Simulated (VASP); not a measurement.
A convergence study with VASP on Ti (space group no. 194 when undisturbed): a few settings are varied, all else stays as given below, so the limit is that of these other settings. One atom is moved off its site, so that forces are finite.

```
CELL_PARAMETERS angstrom
      1.46762    -2.54200     0.00000
      1.46762     2.54200     0.00000
      0.00000     0.00000     4.65660
ATOMIC_POSITIONS crystal
  Ti 0.33333 0.66667 0.26074
  Ti 0.66667 0.33333 0.75000
```

Method: LDA (Ceperley-Alder, Perdew-Zunger), VASP's LDA PAW potentials (set 64) (plane waves; VASP). The last row used: 300 eV cut-off, 20×20×11 Γ-centred mesh shifted by (0.5, 0.5, 0.5), Fermi-Dirac smearing of 0.10 eV, potentials Ti_sv.

```
setting        E (eV/atom)  pressure (GPa)  largest force (eV/Å)  irreducible k-points
-------------  -----------  --------------  --------------------  --------------------
2×2×1 mesh         -7.8423            1.99                 0.084                     2
2×2×2 mesh         -8.3420           -4.36                 0.088                     3
3×3×2 mesh         -8.5230           -8.24                 0.132                     6
4×4×2 mesh         -8.5278           -8.28                 0.117                    10
4×4×3 mesh         -8.5015           -8.49                 0.127                    16
5×5×3 mesh         -8.4995           -8.47                 0.140                    24
6×6×3 mesh         -8.5034           -8.58                 0.151                    33
6×6×4 mesh         -8.4945           -8.22                 0.124                    42
7×7×4 mesh      (withheld)           -8.24            (withheld)                    56
8×8×5 mesh         -8.4950           -8.26                 0.137                    92
9×9×5 mesh      (withheld)           -8.25                 0.133                   115
10×10×6 mesh       -8.4948           -8.24                 0.130                   165
11×11×6 mesh       -8.4949           -8.25                 0.133                   198
12×12×7 mesh       -8.4950           -8.24                 0.134                   276
14×14×8 mesh       -8.4950           -8.24                 0.133                   420
15×15×8 mesh       -8.4949           -8.24                 0.133                   480
17×17×9 mesh       -8.4949           -8.24                 0.133                   693
18×18×10 mesh      -8.4950           -8.24                 0.133                   855
20×20×11 mesh      -8.4950           -8.24                 0.133                  1160
```

Q: Some entries are withheld; supply them.

A: 
- 7×7×4 mesh, E (eV/atom): -8.4928
- 7×7×4 mesh, largest force (eV/Å): 0.129
- 9×9×5 mesh, E (eV/atom): -8.4954

Left out are rungs that failed or repeat a setting and relaxations that didn't move; long series are thinned to 24 rows.

The structure is a typed Ti crystal (space group no. 194). The cell was not relaxed at this level, it is distorted from the ideal structure.
